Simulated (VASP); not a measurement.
Method: PBE GGA, VASP's PBE PAW potentials (set 64) (plane waves; VASP).

A VASP calculation is set up with these files.

File KPOINTS:
```
Automatic mesh
0
Gamma
6 6 1
0 0 0
```

INCAR:
```
ALGO=Normal
EDIFF=1E-5
EDIFFG=-0.03
ENCUT=400
GGA=PE
IBRION=2
ISIF=2
ISMEAR=0
LASPH=.TRUE.
LCHARG=.FALSE.
LMAXMIX=4
LREAL=Auto
LWAVE=.TRUE.
NELM=100
NELMIN=4
NSW=40
PREC=Normal
SIGMA=0.05
SYMPREC=1E-4
SYSTEM=Ge, (111) planes slid
```

**POSCAR**
```
Ge, (111) planes slid
1
    4.0008100000     0.0000000000     0.0000000000
   -2.0004050000     3.4648030000     0.0000000000
    0.0000000000     0.0000000000    19.5998870000
Ge
12
Direct
  0.0000000000   0.0000000000   0.0001000000
  0.0000000000   0.0000000000   0.1251000000
  0.6666670000   0.3333330000   0.1667670000
  0.6666670000   0.3333330000   0.2917670000
  0.3333330000   0.6666670000   0.3334330000
  0.3333330000   0.6666670000   0.4584330000
  0.0000000000   0.0000000000   0.5001000000
  0.0000000000   0.0000000000   0.6251000000
  0.6666670000   0.3333330000   0.6667670000
  0.6666670000   0.3333330000   0.7917670000
  0.3333330000   0.6666670000   0.8334330000
  0.3333330000   0.6666670000   0.9584330000
```

POTCAR, in this order: Ge (PBE.64 set). Program: vasp_std.

Output of the run:

OSZICAR:
```
       N       E                     dE             d eps       ncg     rms          rms(c)
DAV:   1     0.155515695694E+03    0.15552E+03   -0.15244E+04   434   0.103E+03
DAV:   2    -0.402028607011E+02   -0.19572E+03   -0.18715E+03   538   0.160E+02
DAV:   3    -0.538353445495E+02   -0.13632E+02   -0.13402E+02   564   0.437E+01
DAV:   4    -0.540838618031E+02   -0.24852E+00   -0.24626E+00   541   0.592E+00
DAV:   5    -0.540895191730E+02   -0.56574E-02   -0.56504E-02   543   0.735E-01    0.754E+00
DAV:   6    -0.537142044974E+02    0.37531E+00   -0.18370E-01   518   0.168E+00    0.464E+00
DAV:   7    -0.535422255169E+02    0.17198E+00   -0.40756E-01   490   0.261E+00    0.305E-01
DAV:   8    -0.535485465668E+02   -0.63210E-02   -0.16873E-02   504   0.492E-01    0.758E-02
DAV:   9    -0.535494121187E+02   -0.86555E-03   -0.86018E-04   541   0.136E-01    0.361E-02
DAV:  10    -0.535495665206E+02   -0.15440E-03   -0.22045E-04   504   0.689E-02    0.600E-03
DAV:  11    -0.535495732948E+02   -0.67741E-05   -0.29598E-06   364   0.789E-03
   1 F= -.53549573E+02 E0= -.53548701E+02  d E =-.535496E+02
```

**OUTCAR**
```
------------------------ aborting loop because EDIFF is reached ----------------------------------------
  FORCE on cell =-STRESS in cart. coord.  units (eV):
  Direction    XX          YY          ZZ          XY          YZ          ZX
  --------------------------------------------------------------------------------------
  Total        7.8404808      7.8404803      7.0846468      0.0000000      0.0000000      0.0000000
  in kB       46.2352526     46.2352501     41.7781058      0.0000000      0.0000000      0.0000000
  external PRESSURE =      44.7495361 kB  Pullay stress =       0.0000000 kB
  volume of cell :      271.69
      direct lattice vectors                 reciprocal lattice vectors
     4.000810000  0.000000000  0.000000000     0.249949385  0.144308349  0.000000000
    -2.000405000  3.464803000  0.000000000     0.000000000  0.288616698  0.000000000
     0.000000000  0.000000000 19.599887000     0.000000000  0.000000000  0.051020702
 POSITION                                       TOTAL-FORCE (eV/Angst)
 -----------------------------------------------------------------------------------
      0.00000      0.00000      0.00196        -0.000000      0.000000     -0.004324
      0.00000      0.00000      2.45195         0.000000     -0.000000      0.004324
      2.00041      1.15493      3.26861        -0.000000      0.000000     -0.004324
      2.00041      1.15493      5.71860         0.000000     -0.000000      0.004324
     -0.00000      2.30987      6.53525        -0.000000      0.000000     -0.004324
     -0.00000      2.30987      8.98523         0.000000     -0.000000      0.004324
      0.00000      0.00000      9.80190        -0.000000      0.000000     -0.004324
      0.00000      0.00000     12.25189        -0.000000     -0.000000      0.004324
      2.00041      1.15493     13.06856        -0.000000      0.000000     -0.004324
      2.00041      1.15493     15.51854         0.000000     -0.000000      0.004324
     -0.00000      2.30987     16.33519        -0.000000      0.000000     -0.004324
     -0.00000      2.30987     18.78518         0.000000     -0.000000      0.004324
 -----------------------------------------------------------------------------------
    total drift:                                0.000000      0.000000     -0.003923
  FREE ENERGIE OF THE ION-ELECTRON SYSTEM (eV)
  ---------------------------------------------------
  free  energy   TOTEN  =       -53.5495732948 eV

  energy  without entropy=      -53.5478280711  energy(sigma->0) =      -53.54870068

 reached required accuracy - stopping structural energy minimisation
```
(Selected blocks of OUTCAR.)

The cell is a supercell, built from Ge (diamond). The slip is zero here: despite the title, the (111) planes stand in the perfect diamond stacking, as the starting point of a slip series. The crystal is cubic, so the difference between the in-plane and out-of-plane stress is numerical, as from the uneven k-mesh, and not a property of Ge.
